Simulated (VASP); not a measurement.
Output of a VASP run:

**OUTCAR**
```
 ion  position               nearest neighbor table
   1  0.000  0.000  0.000-   3 2.23   4 2.23   5 2.25   6 2.25   5 2.25   6 2.25
   2  0.500  0.500  0.500-   5 2.23   6 2.23   3 2.25   4 2.25   3 2.25   4 2.25
   3  0.198  0.380  0.000-   4 2.18   1 2.23   2 2.25   2 2.25
   4  0.802  0.620  0.000-   3 2.18   1 2.23   2 2.25   2 2.25
   5  0.698  0.120  0.500-   6 2.18   2 2.23   1 2.25   1 2.25
   6  0.302  0.880  0.500-   5 2.18   2 2.23   1 2.25   1 2.25
  LATTYP: Found a simple orthorhombic cell.
 ALAT       =     3.3856949060
 B/A-ratio  =     1.3060661471
 C/A-ratio  =     1.5966878550
 Subroutine PRICEL returns:
 Original cell was already a primitive cell.
 Subroutine GETGRP returns: Found  8 space group operations
The static configuration has the point symmetry C_2h.
 The point group associated with its full space group is D_2h.
The dynamic configuration has the point symmetry C_2h.
 Subroutine INISYM returns: Found  8 space group operations
 Subroutine IBZKPT returns following result:
 Found     48 irreducible k-points:

 Following reciprocal coordinates:
            Coordinates               Weight
  0.000000  0.000000  0.000000      1.000000
  0.166667  0.000000  0.000000      2.000000
  0.333333  0.000000  0.000000      2.000000
  0.500000  0.000000  0.000000      1.000000
  0.000000  0.200000  0.000000      2.000000
  0.166667  0.200000  0.000000      4.000000
  0.333333  0.200000  0.000000      4.000000
  0.500000  0.200000  0.000000      2.000000
  0.000000  0.400000  0.000000      2.000000
  0.166667  0.400000  0.000000      4.000000
  0.333333  0.400000  0.000000      4.000000
  0.500000  0.400000  0.000000      2.000000
  0.000000  0.000000  0.142857      2.000000
  0.166667  0.000000  0.142857      4.000000
  0.333333  0.000000  0.142857      4.000000
  0.500000  0.000000  0.142857      2.000000
  0.000000  0.200000  0.142857      4.000000
  0.166667  0.200000  0.142857      8.000000
  0.333333  0.200000  0.142857      8.000000
  0.500000  0.200000  0.142857      4.000000
  0.000000  0.400000  0.142857      4.000000
  0.166667  0.400000  0.142857      8.000000
  0.333333  0.400000  0.142857      8.000000
  0.500000  0.400000  0.142857      4.000000
  0.000000  0.000000  0.285714      2.000000
  0.166667  0.000000  0.285714      4.000000
  0.333333  0.000000  0.285714      4.000000
  0.500000  0.000000  0.285714      2.000000
  0.000000  0.200000  0.285714      4.000000
  0.166667  0.200000  0.285714      8.000000
  0.333333  0.200000  0.285714      8.000000
  0.500000  0.200000  0.285714      4.000000
  0.000000  0.400000  0.285714      4.000000
  0.166667  0.400000  0.285714      8.000000
  0.333333  0.400000  0.285714      8.000000
  0.500000  0.400000  0.285714      4.000000
  0.000000  0.000000  0.428571      2.000000
  0.166667  0.000000  0.428571      4.000000
  0.333333  0.000000  0.428571      4.000000
  0.500000  0.000000  0.428571      2.000000
   k-points           NKPTS =     48   k-points in BZ     NKDIM =     48   number of bands    NBANDS=     24
   number of dos      NEDOS =    601   number of ions     NIONS =      6
   total plane-waves  NPLWV =  25920
   dimension x,y,z NGX =    30 NGY =   36 NGZ =   24
   dimension x,y,z NGXF=    60 NGYF=   72 NGZF=   48
   ions per type =               2   4
   PREC   = accura    normal or accurate (medium, high low for compatibility)
   ISTART =      0    job   : 0-new  1-cont  2-samecut
   ICHARG =      2    charge: 1-file 2-atom 10-const
   ISPIN  =      1    spin polarized calculation?
   LNONCOLLINEAR =      F non collinear calculations
   LSORBIT =      F    spin-orbit coupling
   INIWAV =      1    electr: 0-lowe 1-rand  2-diag
   ENCUT  =  400.0 eV  29.40 Ry    5.42 a.u.   7.21  8.82  5.52*2*pi/ulx,y,z
   NELM   =    100;   NELMIN=  2; NELMDL= -5     # of ELM steps
   EDIFF  = 0.1E-06   stopping-criterion for ELM
   LREAL  =      F    real-space projection
...
```

OSZICAR:
```
       N       E                     dE             d eps       ncg     rms          rms(c)
DAV:   1     0.273346118327E+03    0.27335E+03   -0.15704E+04  2304   0.145E+03
DAV:   2    -0.443434850248E+02   -0.31769E+03   -0.31240E+03  2304   0.374E+02
DAV:   3    -0.877146998639E+02   -0.43371E+02   -0.42819E+02  3552   0.138E+02
DAV:   4    -0.895685439343E+02   -0.18538E+01   -0.18442E+01  3232   0.306E+01
DAV:   5    -0.896292110436E+02   -0.60667E-01   -0.60405E-01  3376   0.518E+00    0.317E+01
DAV:   6    -0.955097566239E+02   -0.58805E+01   -0.19000E+02  3464   0.174E+02    0.419E+01
DAV:   7    -0.766722409546E+02    0.18838E+02   -0.74412E+01  3680   0.156E+02    0.113E+01
DAV:   8    -0.781723604060E+02   -0.15001E+01   -0.13077E+01  3512   0.263E+01    0.724E+00
DAV:   9    -0.781955506402E+02   -0.23190E-01   -0.10893E+00  3648   0.125E+01    0.215E+00
DAV:  10    -0.782542229870E+02   -0.58672E-01   -0.29682E-01  3840   0.522E+00    0.738E-01
DAV:  11    -0.782834199409E+02   -0.29197E-01   -0.78547E-02  3352   0.268E+00    0.346E-01
DAV:  12    -0.782929299506E+02   -0.95100E-02   -0.46410E-02  3176   0.210E+00    0.323E-01
DAV:  13    -0.782979157290E+02   -0.49858E-02   -0.18012E-03  2832   0.374E-01    0.257E-01
DAV:  14    -0.783010573823E+02   -0.31417E-02   -0.16865E-03  3152   0.409E-01    0.105E-01
DAV:  15    -0.783018207607E+02   -0.76338E-03   -0.75664E-04  2552   0.255E-01    0.554E-02
DAV:  16    -0.783018686074E+02   -0.47847E-04   -0.69714E-05  3600   0.705E-02    0.300E-02
DAV:  17    -0.783018828284E+02   -0.14221E-04   -0.16897E-05  2760   0.428E-02    0.116E-02
DAV:  18    -0.783018833047E+02   -0.47632E-06   -0.61889E-06  2976   0.230E-02    0.575E-03
DAV:  19    -0.783018834974E+02   -0.19269E-06   -0.10494E-06  3568   0.105E-02    0.352E-03
DAV:  20    -0.783018843693E+02   -0.87188E-06   -0.61398E-07  3224   0.768E-03    0.535E-04
DAV:  21    -0.783018842896E+02    0.79755E-07   -0.11447E-07  1528   0.386E-03
   1 F= -.78301884E+02 E0= -.78301884E+02  d E =0.000000E+00
       N       E                     dE             ncg
       N       E                     dE             ncg
```

OUTCAR:
```
------------------------ aborting loop because EDIFF is reached ----------------------------------------
  FORCE on cell =-STRESS in cart. coord.  units (eV):
  Direction    XX          YY          ZZ          XY          YZ          ZX
  --------------------------------------------------------------------------------------
  Total        0.1048175     -0.0482378      0.0632424     -0.0000000      0.0000000      0.0000000
  in kB        2.0749881     -0.9549250      1.2519589     -0.0000000      0.0000000      0.0000000
  external PRESSURE =       0.7906740 kB  Pullay stress =       0.0000000 kB
  volume of cell :       80.93
      direct lattice vectors                 reciprocal lattice vectors
     4.421941501  0.000000000  0.000000000     0.226145009  0.000000000  0.000000000
     0.000000000  5.405897937  0.000000000     0.000000000  0.184983145  0.000000000
     0.000000000  0.000000000  3.385694906     0.000000000  0.000000000  0.295360340
 POSITION                                       TOTAL-FORCE (eV/Angst)
 -----------------------------------------------------------------------------------
      0.00000      0.00000      0.00000         0.000000      0.000000      0.000000
      2.21097      2.70295      1.69285         0.000000      0.000000      0.000000
      0.87481      2.05517      0.00000        -0.017392     -0.004602      0.000000
      3.54713      3.35073      0.00000         0.017392      0.004602     -0.000000
      3.08578      0.64778      1.69285        -0.017392      0.004602      0.000000
      1.33616      4.75812      1.69285         0.017392     -0.004602     -0.000000
 -----------------------------------------------------------------------------------
    total drift:                                0.000000      0.000000     -0.000000
  FREE ENERGIE OF THE ION-ELECTRON SYSTEM (eV)
  ---------------------------------------------------
  free  energy   TOTEN  =       -78.3018842896 eV

  energy  without entropy=      -78.3018842896  energy(sigma->0) =      -78.30188429

 total charge

# of ion       s       p       d       tot
------------------------------------------
    1        0.438   0.664   6.484   7.586
    2        0.438   0.664   6.484   7.586
    3        1.338   2.349   0.000   3.687
    4        1.338   2.349   0.000   3.687
    5        1.338   2.349   0.000   3.687
    6        1.338   2.349   0.000   3.687
--------------------------------------------------
tot          6.228  10.725  12.969  29.921

 Electric field gradients after diagonalization (V/A^2)
 (convention: |V_zz| > |V_xx| > |V_yy|)
----------------------------------------------------------------------
 ion       V_xx      V_yy      V_zz     asymmetry (V_yy - V_xx)/ V_zz
----------------------------------------------------------------------
   1      26.461     3.075   -29.536       0.792
   2      26.461     3.075   -29.536       0.792
   3    -103.745   -71.779   175.524       0.182
   4    -103.745   -71.779   175.524       0.182
   5    -103.745   -71.779   175.524       0.182
   6    -103.745   -71.779   175.524       0.182
```
(Selected blocks of OUTCAR.)

**POSCAR**
```
FeS2
1
    4.4219415011     0.0000000000     0.0000000000
    0.0000000000     5.4058979373     0.0000000000
    0.0000000000     0.0000000000     3.3856949060
Fe S
2 4
Direct
  1.0000000000   0.0000000000   0.0000000000
  0.5000000000   0.5000000000   0.5000000000
  0.1978341462   0.3801717853   0.0000000000
  0.8021658538   0.6198282147   0.0000000000
  0.6978341462   0.1198282147   0.5000000000
  0.3021658538   0.8801717853   0.5000000000
```

### Question
Reconstruct the remaining input files.

### Answer
One answer among several that fit: the input of the run itself, SCAN meta-GGA, plane waves, VASP's PBE PAW potentials (set 64).

File KPOINTS:
```
Regular mesh
0
G
  6 5 7
0 0 0
```

### INCAR
```
! general
SYSTEM   =  FeS2
PREC     =  Accurate
ENCUT    =  400
LREAL    =  .FALSE.
LASPH    =  .TRUE.

! electronic loop
EDIFF    =  1E-7
NELM     =  100
ALGO     =  Normal
LMAXMIX  =  4
LMIXTAU  =  .TRUE.

! smearing
ISMEAR   =  -5

! functional
METAGGA  =  SCAN

! ions
ISIF     =  2

! output
LWAVE    =  .FALSE.
LCHARG   =  .FALSE.
LORBIT   =  11
NEDOS    =  601

! other
LEFG     =  .TRUE.
```

KPOINTS_OPT:
```
k-points along high-symmetry lines
5
Line-mode
Reciprocal
  0.000000   0.000000   0.000000 ! GAMMA
  0.500000   0.000000   0.000000 ! X

  0.500000   0.000000   0.000000 ! X
  0.500000   0.500000   0.000000 ! S

  0.500000   0.500000   0.000000 ! S
  0.000000   0.500000   0.000000 ! Y

  0.000000   0.500000   0.000000 ! Y
  0.000000   0.000000   0.000000 ! GAMMA

  0.000000   0.000000   0.000000 ! GAMMA
  0.000000   0.000000   0.500000 ! Z

  0.000000   0.000000   0.500000 ! Z
  0.500000   0.000000   0.500000 ! U

  0.500000   0.000000   0.500000 ! U
  0.500000   0.500000   0.500000 ! R

  0.500000   0.500000   0.500000 ! R
  0.000000   0.500000   0.500000 ! T

  0.000000   0.500000   0.500000 ! T
  0.000000   0.000000   0.500000 ! Z

  0.500000   0.000000   0.000000 ! X
  0.500000   0.000000   0.500000 ! U

  0.000000   0.500000   0.000000 ! Y
  0.000000   0.500000   0.500000 ! T

  0.500000   0.500000   0.000000 ! S
  0.500000   0.500000   0.500000 ! R
```

POTCAR, in this order: Fe S (PBE.64 set). Program: vasp_std.

The path is coarsely sampled, so an indirect gap can come out somewhat too large.

The structure comes from a measured FeS2 entry (Pnnm) of the Crystallography Open Database, whose conditions weren't checked. It was relaxed first. The run is not spin-polarised, so no magnetic state was tried.
